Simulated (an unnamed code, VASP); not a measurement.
## CsLiCr2Te2S3: VASP and the unnamed code over several settings

```
CELL_PARAMETERS angstrom
3.42162 -5.18069 0.00784
3.42162 5.18069 0.00784
-2.90411 0.00000 7.43093
ATOMIC_POSITIONS crystal
Cs 0.09374 0.09374 0.00853
Li 0.58875 0.58875 0.55336
Cr 0.05646 0.46755 0.55790
Cr 0.46755 0.05646 0.55790
Te 0.56486 0.87357 0.29035
Te 0.87357 0.56486 0.29035
S 0.81151 0.39697 0.73347
S 0.39697 0.81151 0.73347
S 0.21404 0.21404 0.48371
```

The cell was built by a generator and needn't be a form met in nature.

Single points on this cell with VASP 6.6.1 and the unnamed code. Each row is one pair of runs. Alike in all rows: spin: collinear, ferromagnetic start; k mesh: 5 × 5 × 4; smearing: fermi-dirac, width 0.05 eV; VASP's potentials, cutoff: VASP PAW PBE potentials, release 64 (Cs_sv, Li_sv, Cr_pv, Te, S), 520 eV.

```tsv
level	unnamed code's potentials, cutoff	gap on the k mesh at the Fermi level (eV), VASP	gap on the k mesh at the Fermi level (eV), the unnamed code	rms of the force components (eV/Å), VASP	rms of the force components (eV/Å), the unnamed code	net moment per atom (μB), VASP	net moment per atom (μB), the unnamed code
PBE	unnamed-code NC with PseudoDojo standard (PBE files), 1279 eV	none	none	0.005	0.007	0.45	0.45
PBE	unnamed-code PAW, 420 eV	none	none	0.005	0.005	0.45	0.45
PBE	unnamed-code PAW earlier set, 1070 eV	none	none	0.005	0.005	0.45	0.45
PBE	SPMS NC, 871 eV	none	none	0.005	0.036	0.45	0.45
PBE	JTH PAW, 1230 eV	none	none	0.005	0.026	0.45	0.45
PBE	PseudoDojo standard (PBE files), 1279 eV	none	none	0.005	0.029	0.45	0.45
```

Rms of the force components (eV/Å): the two programs differ by at most 0.0317; net moment per atom (μB): the two programs differ by at most 0.002.

A gap of «none» marks a metal or a gap that the smearing closes.

Caveats: only a ferromagnetic start was run, and an antiferromagnetic order may lie lower in energy (some rows).

Wall times: PBE single point in the unnamed code (6 runs), 23 s to 2 min each on 8 threads. They ran on various AMD EPYC, Arm Neoverse and Intel Xeon processors. The hosts were shared, so the times are rough. The unnamed code was a development build.
